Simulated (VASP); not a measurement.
Crystal: Ga3BSb2.

```
Ga B Sb
1.0
     4.12361    0.00000    0.00000
    -2.06180    3.57115    0.00000
     0.00000    0.00000    8.87919
Ga B Sb
3 1 2
Direct
  0.00000 0.00000 0.50000
  0.66667 0.33333 0.00000
  0.66667 0.33333 0.50000
  0.00000 0.00000 0.00000
  0.33333 0.66667 0.24229
  0.33333 0.66667 0.75771
```

The cell was built by a generator and needn't be a form met in nature.

- Program: VASP 6.6.1
- Task: relaxation of cell and atoms
- Functional: PBE
- Potentials or basis: VASP PAW PBE potentials, release 64 (Ga_d, B, Sb)
- Cutoff: 520 eV
- k mesh: 5 × 5 × 2
- Occupations: gaussian, width 0.15 eV
- Spin: no spin polarisation

At the start: pressure -3.0 GPa; volume 21.79 Å³/atom.

Task: Where does the relaxation end?

Result: Over 18 steps the energy falls by 35.8 meV/atom and the volume is 20.22 Å³/atom (-7.2 %); space group P-6m2 (No. 187, to 0.05 Å).

Step by step:
| step | energy change (eV) | largest force (eV/Å) | pressure (GPa) | volume (Å³) |
| --- | --- | --- | --- | --- |
| 1 | 0.0000 | 0.2535 | -2.98 | 130.75 |
| 2 | -0.1162 | 0.3111 | 0.05 | 123.22 |
| 3 | -0.1210 | 0.3169 | 1.30 | 121.91 |
| 4 | -0.1200 | 0.3156 | 0.22 | 122.34 |
| 5 | -0.1207 | 0.3166 | 0.73 | 122.08 |
| 6 | -0.1687 | 0.2849 | 0.59 | 121.64 |
| 7 | -0.1955 | 0.2594 | 0.36 | 121.13 |
| 8 | -0.1603 | 0.0264 | 0.73 | 119.91 |
| 9 | -0.2006 | 0.2427 | 0.25 | 120.88 |
| 10 | -0.2013 | 0.2175 | 0.46 | 120.70 |
| 11 | -0.2014 | 0.2261 | 0.46 | 120.75 |
| 12 | -0.2089 | 0.1546 | -0.82 | 122.13 |
| 13 | -0.2087 | 0.1624 | -0.04 | 122.05 |
| 14 | -0.2088 | 0.1579 | -0.21 | 122.10 |
| 15 | -0.2135 | 0.1033 | 0.24 | 121.61 |
| 16 | -0.2141 | 0.0860 | 0.28 | 121.48 |
| 17 | -0.2146 | 0.0500 | 0.62 | 121.21 |
| 18 | -0.2145 | 0.0705 | 0.12 | 121.33 |

Final structure:
```
Ga B Sb
1.0
     4.14000    0.00000    0.00000
    -2.07000    3.58535    0.00000
     0.00000    0.00000    8.17416
Ga B Sb
3 1 2
Direct
  0.00000 0.00000 0.50000
  0.66667 0.33333 0.00000
  0.66667 0.33333 0.50000
  0.00000 0.00000 0.00000
  0.33333 0.66667 0.23016
  0.33333 0.66667 0.76984
```

Caveat: the relaxation stopped at a loose force limit of 0.08 eV/Å, so its end isn't a converged minimum.

The PBE cell relaxation behind this (6 atoms in its input) needed 1.8 min (wall time) on one MPI rank of Intel Xeon 6975P-C (Granite Rapids). The command was `mpirun -np 1 vasp_std > vasp.out`. The host was shared, so the time is rough.
